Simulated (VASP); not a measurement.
# CeO2 (R-3m) in VASP: a series of runs

Runs on CeO2. Level: PBE. Tasks: single point.

Program: VASP 6.6.1. These are calculated values, not measurements. Logs are shortened: lines on timing, memory, paths and dates and some standing lists are left out, and cuts for length are marked.

**1. The cell of the first run**

The structure is trigonal, space group R-3m (No. 166). Conventional cell: a = 3.896 Å, b = 3.896 Å, c = 9.374 Å, α = 90.00°, β = 90.00°, γ = 120.00°. O (site symmetry 3m) has 4 Ce at 2.35 to 2.38 Å and 6 O at 2.74 Å within 3.1 Å. Ce (site symmetry -3m) has 8 O at 2.35 to 2.38 Å within 3.1 Å.

**2. Single point, PBE**

File INCAR:

```
PREC = Accurate
ENCUT = 520
EDIFF = 1E-6
ISMEAR = 0
SIGMA = 0.01
LREAL = False
LASPH = True
NELM = 80
ALGO = Normal
ISIF = 2
LWAVE = False
LCHARG = True
GGA = PE
LELF = True
LVHAR = True
NBANDS = 46
```

File KPOINTS:

```
Automatic mesh
0
Gamma
  8 8 4
```

File POSCAR:

```
CeO2
1.0
    3.8960000000      0.0000000000      0.0000000000
   -1.9480000000      3.3740349731      0.0000000000
    0.0000000000      0.0000000000      9.3736887225
O Ce
6 3
Direct
    0.0000000000      0.0000000000      0.0001852714
    0.6666666667      0.3333333333      0.1664813953
    0.3333333333      0.6666666667      0.3335186047
    0.0000000000      0.0000000000      0.4998147286
    0.6666666667      0.3333333333      0.6668519381
    0.3333333333      0.6666666667      0.8331480619
    0.3333333333      0.6666666667      0.0833333333
    0.6666666667      0.3333333333      0.4166666667
    0.0000000000      0.0000000000      0.7500000000
```

Potentials or basis: VASP PAW PBE potentials, release 64 (O, Ce).

Launch:

```
$ cat potpaw_PBE.64/O/POTCAR potpaw_PBE.64/Ce/POTCAR > POTCAR
$ mpirun -np 1 vasp_std > vasp.out
```

OUTCAR:

```text
PREC = Accurate
   ENCUT = 520
   EDIFF = 1E-6
   ISMEAR = 0
   LREAL = False
   LASPH = True
   NELM = 80
   ISIF = 2
   GGA = PE

 ion  position               nearest neighbor table
   1  0.000  0.000  0.000-   9 2.35   7 2.38   7 2.38   7 2.38
   2  0.667  0.333  0.166-   8 2.35   7 2.38   7 2.38   7 2.38
   3  0.333  0.667  0.334-   7 2.35   8 2.38   8 2.38   8 2.38
   4  0.000  0.000  0.500-   9 2.35   8 2.38   8 2.38   8 2.38
   5  0.667  0.333  0.667-   8 2.35   9 2.38   9 2.38   9 2.38
   6  0.333  0.667  0.833-   7 2.35   9 2.38   9 2.38   9 2.38
   7  0.333  0.667  0.083-   3 2.35   6 2.35   1 2.38   2 2.38   1 2.38   2 2.38   1 2.38   2 2.38

   8  0.667  0.333  0.417-   2 2.35   5 2.35   4 2.38   3 2.38   4 2.38   3 2.38   4 2.38   3 2.38

   9  0.000  0.000  0.750-   1 2.35   4 2.35   5 2.38   6 2.38   6 2.38   5 2.38   5 2.38   6 2.38

  LATTYP: Found a hexagonal cell.
 ALAT       =     3.8960000000
 C/A-ratio  =     2.4059775982

  Lattice vectors:

 A1 = (   3.8960000000,   0.0000000000,   0.0000000000)
 A2 = (  -1.9480000000,   3.3740349731,   0.0000000000)
 A3 = (   0.0000000000,   0.0000000000,   9.3736887225)

Analysis of symmetry for initial positions (statically):
=====================================================================
 Subroutine PRICEL returns following result:

  LATTYP: Found a trigonal (rhomboedric) cell.
 ALAT       =     3.8499998311
 COS(alpha) =     0.4879805251

  Lattice vectors:

 A1 = (   1.9479999996,   1.1246783246,  -3.1245629081)
 A2 = (   0.0000000002,  -2.2493566488,  -3.1245629072)
 A3 = (  -1.9479999998,   1.1246783243,  -3.1245629072)

   3 primitive cells build up your supercell.

 Routine SETGRP: Setting up the symmetry group for a
 hexagonal supercell.

 Subroutine GETGRP returns: Found 12 space group operations
 (whereof  6 operations were pure point group operations)
 out of a pool of 24 trial point group operations.

The static configuration has the point symmetry C_3v.
 The point group associated with its full space group is D_3d.

Analysis of symmetry for dynamics (positions and initial velocities):
=====================================================================
 Subroutine PRICEL returns following result:

  LATTYP: Found a trigonal (rhomboedric) cell.
 ALAT       =     3.8499998311
 COS(alpha) =     0.4879805251

  Lattice vectors:

 A1 = (   1.9479999996,   1.1246783246,  -3.1245629081)
 A2 = (   0.0000000002,  -2.2493566488,  -3.1245629072)
 A3 = (  -1.9479999998,   1.1246783243,  -3.1245629072)

   3 primitive cells build up your supercell.

 Routine SETGRP: Setting up the symmetry group for a
 hexagonal supercell.

 Subroutine GETGRP returns: Found 12 space group operations
 (whereof  6 operations were pure point group operations)
 out of a pool of 24 trial point group operations.

The dynamic configuration has the point symmetry C_3v.
 The point group associated with its full space group is D_3d.

 Subroutine INISYM returns: Found 12 space group operations
 (whereof  6 operations are pure point group operations),
 and found     3 'primitive' translations

----------------------------------------------------------------------------------------

                                     Primitive cell

  volume of cell :      41.0731

  direct lattice vectors                    reciprocal lattice vectors
     1.948000000  1.124678325 -3.124562908     0.256673511  0.148190521 -0.106681588
     0.000000000 -2.249356649 -3.124562907    -0.000000000 -0.296381042 -0.106681588
    -1.948000000  1.124678324 -3.124562907    -0.256673511  0.148190521 -0.106681588

  length of vectors
     3.849999831  3.849999830  3.849999830     0.314996322  0.314996322  0.314996322

  position of ions in fractional coordinates (direct lattice)
     0.999814729  0.999814729  0.999814729
     0.500185271  0.500185271  0.500185271
     0.250000000  0.250000000  0.250000000

  ion indices of the primitive-cell ions
   primitive index   ion index
                 1           1
                 2           4
                 3           9

----------------------------------------------------------------------------------------

 KPOINTS: Automatic mesh

Automatic generation of k-mesh.
 Grid dimensions read from file:
 generate k-points for:    8    8    4

 Generating k-lattice:

  Cartesian coordinates                     Fractional coordinates (reciprocal lattice)
     0.032084189  0.018523815  0.000000000     0.125000000  0.000000000  0.000000000
     0.000000000  0.037047630  0.000000000     0.000000000  0.125000000  0.000000000
     0.000000000  0.000000000  0.026670397     0.000000000  0.000000000  0.250000000

  Length of vectors
     0.037047630  0.037047630  0.026670397

  Shift w.r.t. Gamma in fractional coordinates (k-lattice)
     0.000000000  0.000000000  0.000000000

 Subroutine IBZKPT returns following result:
 ===========================================

 Found     35 irreducible k-points:

 Following reciprocal coordinates:
            Coordinates               Weight
  0.000000  0.000000  0.000000      1.000000
  0.125000  0.000000  0.000000      6.000000
  0.250000  0.000000  0.000000      6.000000
  0.375000  0.000000  0.000000      6.000000
  0.500000  0.000000  0.000000      3.000000
  0.125000  0.125000  0.000000      6.000000
[... 16 lines left out ...]
 -0.125000  0.500000  0.250000     12.000000
  0.250000  0.250000  0.250000     12.000000
 [... further k-points ...]
   k-points           NKPTS =     35   k-points in BZ     NKDIM =     35   number of bands    NBANDS=     46
   number of dos      NEDOS =    301   number of ions     NIONS =      9
   total plane-waves  NPLWV =  63000
   dimension x,y,z NGX =    30 NGY =   30 NGZ =   70
   dimension x,y,z NGXF=    60 NGYF=   60 NGZF=  140
   ions per type =               6   3
   NGX,Y,Z   is equivalent  to a cutoff of  12.80, 12.80, 12.41 a.u.
   NGXF,Y,Z  is equivalent  to a cutoff of  25.60, 25.60, 24.83 a.u.
 SYSTEM =  unknown system
   PREC   = accura    normal or accurate (medium, high low for compatibility)
   ISTART =      0    job   : 0-new  1-cont  2-samecut
   ICHARG =      2    charge: 1-file 2-atom 10-const
   ISPIN  =      1    spin polarized calculation?
   LNONCOLLINEAR =      F non collinear calculations
   LSORBIT =      F    spin-orbit coupling
   LASPH  =      T    aspherical Exc in radial PAW
   ENCUT  =  520.0 eV  38.22 Ry    6.18 a.u.   7.24  7.24 17.43*2*pi/ulx,y,z
   NELM   =     80;   NELMIN=  2; NELMDL= -5     # of ELM steps
   EDIFF  = 0.1E-05   stopping-criterion for ELM
   LREAL  =      F    real-space projection
   EDIFFG = 0.1E-04   stopping-criterion for IOM
   NSW    =      0    number of steps for IOM
   IBRION =     -1    ionic relax: 0-MD 1-quasi-New 2-CG
   NFREE  =      0    steps in history (QN), initial steepest desc. (CG)
   ISIF   =      2    stress and relaxation
   ISYM   =      2    0-nonsym 1-usesym 2-fastsym
   POTIM  = 0.5000    time-step for ionic-motion
   TEBEG  =    0.0;   TEEND  =   0.0 temperature during run
   PSTRESS=    0.0 pullay stress
   NELECT =      72.0000    total number of electrons
   NUPDOWN=      -1.0000    fix difference up-down
   EMIN   =  10.00;   EMAX   =-10.00  energy-range for DOS
   EFERMI =   0.00;   METHOD = LEGACY
   ISMEAR =     0;   SIGMA  =   0.01  broadening in eV -4-tet -1-fermi 0-gaus
   EFERMI_NEDOS =   21; number of points for ismear=-14 and -15
   IALGO  =     38    algorithm
   IMIX   =      4    mixing-type and parameters
     AMIX     =   0.40;   BMIX     =  1.00
     AMIX_MAG =   1.60;   BMIX_MAG =  1.00
  volume/ion in A,a.u.               =      13.69        92.39
  Fermi-wavevector in a.u.,A,eV,Ry     =   1.368651  2.586375 25.486500  1.873205
  Thomas-Fermi vector in A             =   2.494596
   LORBIT       =      0    0 simple, 1 ext, 2 COOP (PROOUT), +10 PAW based schemes
   GGA     = PE    functional components
   LHFCALC =     F    Hartree Fock is set to
   AEXX    =    0.0000 exact exchange contribution
   IVDW    =     0    specifies the selected vdW correction
   LEPSILON=     F    determine dielectric tensor
   LRPA    =     F    only Hartree local field effects (RPA)
 non-spin polarized calculation
 Gauss-broadening in eV      SIGMA  =   0.01
  energy-cutoff  :      520.00
  volume of cell :      123.22
 maximum number of plane-waves:      3353
 NGX is ok and might be reduce to    30
   NGX = 15   NGY = 15   NGZ = 35

 number of electron      71.9999978 magnetization

 Free energy of the ion-electron system (eV)
  ---------------------------------------------------
  ext. energy  EPLUGINS =         0.00000000
  ---------------------------------------------------
  free energy    TOTEN  =       -78.68064693 eV

  energy without entropy =      -78.68064693  energy(sigma->0) =      -78.68064693

 E-fermi :   5.0554     XC(G=0): -11.1296

 val. band max:        4.9710166980   @ k =   0.2500   0.0000   0.0000
 cond. band min:       6.8135208449   @ k =   0.5000   0.0000   0.5000
 fundamental gap:      1.8425041469
 Fermi energy:         5.0554425459

 k-point     1 :       0.0000    0.0000    0.0000
  band No.  band energies     occupation
      1     -27.5168      2.00000
      2     -27.3757      2.00000
      3     -27.3757      2.00000
      4     -12.9682      2.00000
      5     -12.9682      2.00000
      6     -11.2793      2.00000
[... 38 lines left out ...]
     45       7.1081      0.00000
     46       7.1230      0.00000

 k-point     2 :       0.1250    0.0000    0.0000
  band No.  band energies     occupation
      1     -27.4950      2.00000
      2     -27.3630      2.00000
      3     -27.3621      2.00000
      4     -12.9898      2.00000
      5     -12.9462      2.00000
      6     -11.7230      2.00000
[... 38 lines left out ...]
     45       7.1482      0.00000
     46       7.1596      0.00000

 k-point     3 :       0.2500    0.0000    0.0000
  band No.  band energies     occupation
      1     -27.4387      2.00000
      2     -27.3356      2.00000
      3     -27.3284      2.00000
      4     -13.1808      2.00000
      5     -12.8944      2.00000
      6     -12.4024      2.00000
[... 38 lines left out ...]
     45       7.1472      0.00000
     46       7.1897      0.00000

 k-point     4 :       0.3750    0.0000    0.0000
  band No.  band energies     occupation
      1     -27.3733      2.00000
      2     -27.3165      2.00000
      3     -27.2937      2.00000
      4     -13.4682      2.00000
      5     -13.0098      2.00000
      6     -12.9033      2.00000
[... 920 lines left out ...]
     45       7.0946      0.00000
     46       7.0950      0.00000

 k-point    23 :      -0.1250    0.5000    0.2500
  band No.  band energies     occupation
      1     -27.3433      2.00000
      2     -27.2955      2.00000
      3     -27.2951      2.00000
      4     -13.4006      2.00000
      5     -13.0957      2.00000
      6     -12.9720      2.00000
[... 38 lines left out ...]
     45       7.0594      0.00000
     46       7.1219      0.00000

 k-point    24 :       0.2500    0.2500    0.2500
  band No.  band energies     occupation
      1     -27.3394      2.00000
      2     -27.3115      2.00000
      3     -27.2834      2.00000
      4     -13.1720      2.00000
      5     -13.0358      2.00000
      6     -12.9149      2.00000
[... 38 lines left out ...]
     45       7.1133      0.00000
     46       7.1240      0.00000

 [... further k-points ...]

------------------------ aborting loop because EDIFF is reached ----------------------------------------

  FORCE on cell =-STRESS in cart. coord.  units (eV):
  Direction    XX          YY          ZZ          XY          YZ          ZX
  --------------------------------------------------------------------------------------
  -------------------------------------------------------------------------------------
  Total       -1.3523802     -1.3523802     -0.0450989     -0.0000000      0.0000000      0.0000000
  in kB      -17.5845123    -17.5845123     -0.5864053     -0.0000000      0.0000000      0.0000000
  external PRESSURE =     -11.9184766 kB  Pullay stress =       0.0000000 kB

 VOLUME and BASIS-vectors are now :
 -----------------------------------------------------------------------------
  energy-cutoff  :      520.00
  volume of cell :      123.22
      direct lattice vectors                 reciprocal lattice vectors
     3.896000000  0.000000000  0.000000000     0.256673511  0.148190521  0.000000000
    -1.948000000  3.374034973  0.000000000     0.000000000  0.296381042  0.000000000
     0.000000000  0.000000000  9.373688723     0.000000000  0.000000000  0.106681588

 POSITION                                       TOTAL-FORCE (eV/Angst)
 -----------------------------------------------------------------------------------
      0.00000      0.00000      0.00174        -0.000000      0.000000      0.001454
      1.94800      1.12468      1.56054         0.000000     -0.000000     -0.001454
     -0.00000      2.24936      3.12630        -0.000000      0.000000      0.001454
      0.00000      0.00000      4.68511         0.000000     -0.000000     -0.001454
      1.94800      1.12468      6.25086        -0.000000      0.000000      0.001454
     -0.00000      2.24936      7.80967         0.000000     -0.000000     -0.001454
     -0.00000      2.24936      0.78114         0.000000      0.000000     -0.000000
      1.94800      1.12468      3.90570        -0.000000      0.000000     -0.000000
      0.00000      0.00000      7.03027         0.000000      0.000000     -0.000000
 -----------------------------------------------------------------------------------
    total drift:                                0.000000      0.000000      0.000000

  FREE ENERGIE OF THE ION-ELECTRON SYSTEM (eV)
  ---------------------------------------------------
  free  energy   TOTEN  =       -78.6806469252 eV

  energy  without entropy=      -78.6806469252  energy(sigma->0) =      -78.68064693
```

Wall time 3.9 min (1 thread of Intel Xeon 6975P-C (Granite Rapids), shared host); peak memory 0.33 GiB.

What came out:

```
Free energy            : -78.6806 eV
Pressure               : -1.2 GPa
Band gap on the k mesh : 1.84 eV
```

Stress tensor (GPa, compression positive):
```
-1.76  0.00  0.00
 0.00 -1.76  0.00
 0.00  0.00 -0.06
```

Levels at points of the mesh, in eV from the valence-band top:
| k point | band 33 | band 34 | band 35 | band 36 | band 37 | band 38 | band 39 | band 40 |
| --- | --- | --- | --- | --- | --- | --- | --- | --- |
| (0.00, 0.00, 0.00) | -0.76 | -0.57 | -0.56 | -0.56 | 2.06 | 2.06 | 2.06 | 2.06 |
| (0.50, 0.00, 0.00) | -0.67 | -0.57 | -0.33 | -0.33 | 1.88 | 1.90 | 1.90 | 1.97 |
| (0.00, 0.00, 0.50) | -0.66 | -0.66 | -0.66 | -0.66 | 1.85 | 2.02 | 2.02 | 2.13 |
| (0.50, 0.00, 0.50) | -0.66 | -0.66 | -0.39 | -0.39 | 1.84 | 1.94 | 1.94 | 1.97 |

Caveat: spin-orbit coupling is left out, which moves the levels of the heavy elements.

**3. Single point, PBE**

This run uses another cell than the first one, of 13.72 Å³/atom.

File INCAR:

```
ALGO = Normal
EDIFF = 1E-6
ENCUT = 520
GGA = PE
ISIF = 2
ISMEAR = 0
LASPH = True
LCHARG = False
LREAL = False
LWAVE = False
NBANDS = 46
NELM = 60
PREC = Accurate
SIGMA = 0.01
```

File KPOINTS:

```
k-points
0
Gamma
  8 8 4
```

File POSCAR:

```
CeO2
1.0
    3.8960000000      0.0000000000      0.0000000000
   -1.9480000000      3.3740349731      0.0000000000
    0.0000000000      0.0000000000      9.3966471693
O Ce
6 3
Direct
    0.0000000000      0.0000000000      0.0000000000
    0.6666666667      0.3333333333      0.1666666667
    0.3333333333      0.6666666667      0.3333333333
    0.0000000000      0.0000000000      0.5000000000
    0.6666666667      0.3333333333      0.6666666667
    0.3333333333      0.6666666667      0.8333333333
    0.3333333333      0.6666666667      0.0833333333
    0.6666666667      0.3333333333      0.4166666667
    0.0000000000      0.0000000000      0.7500000000
```

Potentials or basis: VASP PAW PBE potentials, release 64 (O, Ce).

Launch:

```
$ cat potpaw_PBE.64/O/POTCAR potpaw_PBE.64/Ce/POTCAR > POTCAR
$ mpirun -np 1 vasp_std > vasp.out
```

OUTCAR:

```text
EDIFF = 1E-6
   ENCUT = 520
   GGA = PE
   ISIF = 2
   ISMEAR = 0
   LASPH = True
   LREAL = False
   NELM = 60
   PREC = Accurate

 ion  position               nearest neighbor table
   1  0.000  0.000  0.000-   9 2.35   7 2.38   7 2.38   7 2.38
   2  0.667  0.333  0.167-   8 2.35   7 2.38   7 2.38   7 2.38
   3  0.333  0.667  0.333-   7 2.35   8 2.38   8 2.38   8 2.38
   4  0.000  0.000  0.500-   9 2.35   8 2.38   8 2.38   8 2.38
   5  0.667  0.333  0.667-   8 2.35   9 2.38   9 2.38   9 2.38
   6  0.333  0.667  0.833-   7 2.35   9 2.38   9 2.38   9 2.38
[... 1409 lines left out ...]
  in kB      -21.0516647    -21.0516647     -6.4355728      0.0000000     -0.0000000      0.0000000
  external PRESSURE =     -16.1796340 kB  Pullay stress =       0.0000000 kB

 VOLUME and BASIS-vectors are now :
 -----------------------------------------------------------------------------
  energy-cutoff  :      520.00
  volume of cell :      123.52
      direct lattice vectors                 reciprocal lattice vectors
     3.896000000  0.000000000  0.000000000     0.256673511  0.148190521  0.000000000
    -1.948000000  3.374034973  0.000000000     0.000000000  0.296381042  0.000000000
     0.000000000  0.000000000  9.396647169     0.000000000  0.000000000  0.106420937

 POSITION                                       TOTAL-FORCE (eV/Angst)
 -----------------------------------------------------------------------------------
      0.00000      0.00000      0.00000         0.000000     -0.000000      0.014506
      1.94800      1.12468      1.56611        -0.000000      0.000000     -0.014506
     -0.00000      2.24936      3.13222         0.000000     -0.000000      0.014506
      0.00000      0.00000      4.69832        -0.000000      0.000000     -0.014506
      1.94800      1.12468      6.26443         0.000000      0.000000      0.014506
     -0.00000      2.24936      7.83054        -0.000000     -0.000000     -0.014506
     -0.00000      2.24936      0.78305         0.000000     -0.000000     -0.000000
      1.94800      1.12468      3.91527        -0.000000      0.000000      0.000000
      0.00000      0.00000      7.04749         0.000000      0.000000      0.000000
 -----------------------------------------------------------------------------------
    total drift:                               -0.000000      0.000000     -0.000000

  FREE ENERGIE OF THE ION-ELECTRON SYSTEM (eV)
  ---------------------------------------------------
  free  energy   TOTEN  =       -78.6804475118 eV

  energy  without entropy=      -78.6804475118  energy(sigma->0) =      -78.68044751
```

Run time: 4 min. Hardware: 1 thread of Intel Xeon 6975P-C (Granite Rapids), shared host; peak memory 0.34 GiB.

What came out:

| Item | Value |
| --- | --- |
| Free energy | -78.6804 eV |
| Pressure | -1.6 GPa |
| Largest force | 0.015 eV/Å |
| Band gap on the k mesh | 1.84 eV |

Forces in eV/Å, atoms in the order of the input:
```
O    0.000  0.000  0.015
O    0.000  0.000 -0.015
O    0.000  0.000  0.015
O    0.000  0.000 -0.015
O    0.000  0.000  0.015
O    0.000  0.000 -0.015
Ce   0.000  0.000  0.000
Ce   0.000  0.000  0.000
Ce   0.000  0.000  0.000
```

Levels at points of the mesh, in eV from the valence-band top:
```
           k point  band 33  band 34  band 35  band 36  band 37  band 38  band 39  band 40
(0.00, 0.00, 0.00)    -0.77    -0.56    -0.56    -0.56     2.05     2.05     2.05     2.05
(0.50, 0.00, 0.00)    -0.67    -0.56    -0.33    -0.33     1.88     1.89     1.89     1.96
(0.00, 0.00, 0.50)    -0.65    -0.65    -0.65    -0.65     1.85     2.01     2.01     2.12
(0.50, 0.00, 0.50)    -0.65    -0.65    -0.39    -0.39     1.84     1.94     1.94     1.96
```

Caveat: spin-orbit coupling is left out, which moves the levels of the heavy elements. Spin polarisation is off, so any magnetic state and its effect on volume and gap are missing.
